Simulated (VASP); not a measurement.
A cell of BP (zinc blende) near equilibrium:

```xyz
2
Lattice="0.0000 2.2605 2.2605 2.2605 0.0000 2.2605 2.2605 2.2605 0.0000" Properties=species:S:1:pos:R:3 pbc="T T T"
B      0.0000     0.0000     0.0000
P      1.1303     1.1303     1.1303
```

Computed with PBEsol GGA, VASP's PBE PAW potentials (set 64) (plane waves; VASP).

```csv
run,ΔE (meV/atom),σxx,σyy,σzz,"largest shear component, with its sign (GPa)",gap (eV)
as it is,0.0,0.00,0.00,0.00,0.00,1.12
after one change,13.0,9.26,9.26,3.58,0.00,0.91
```
Stress is in GPa, positive when the cell is compressed; gaps are those on the k-mesh, and 0.00 means metallic.

Problem. Which change was made?
A. isotropic strain of -1.0 %
B. uniaxial strain of +1.0 % along y
C. isotropic strain of +3.0 %
D. biaxial strain of -2.0 % in the xy plane

Solution. D, biaxial strain of -2.0 % in the xy plane

The compound is BP in the zinc blende structure.
